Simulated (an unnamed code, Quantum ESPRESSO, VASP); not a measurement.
# LaS (Fm-3m, 2 atoms in the cell) computed with different codes at matched settings

Self-consistent single point.

```
LaS
1.0
    0.00000     2.94160     2.94160
    2.94160     0.00000     2.94160
    2.94160     2.94160     0.00000
La S
1 1
Direct
  0.00000   0.00000   0.00000
  0.50000   0.50000   0.50000
```

Shared settings, as the unnamed code writes them: kpoints.mp_grid.grid = 7 7 7; scf.occupations.method = fermi_dirac; scf.occupations.width = 0.0073 Ry. Potentials and cutoffs stand in the table.

```tsv
code	model	pressure (GPa)	cutoff
unnamed code	LDA (PW92), PAW files made with PBE	-4.81	default
VASP	LDA (PZ), VASP's LDA PAW potentials (set 64)	-5.04	300 eV
Quantum ESPRESSO	LDA (PZ), GBRV 1.5 ultrasoft (LDA) pseudopotentials	-4.80	40 Ry
```

The spread over the programs that give each value: pressure within 0.24 GPa.

The unnamed code's pressure is given at a fixed set of plane waves, as the other plane-wave codes print theirs. The same LDA comes in different parametrisations, which differ slightly.

VASP's run is marked for a possible Pulay error in its stress at this cutoff; no cutoff test was made.

The starting cell comes from a database of computed structures (which also holds hypothetical and non-ambient phases and stackings), without a prior relaxation at this level.

Left out of this page: CP2K, Elk and FLEUR (not drawn, or without a comparable value).

Keys are those of the unnamed code.
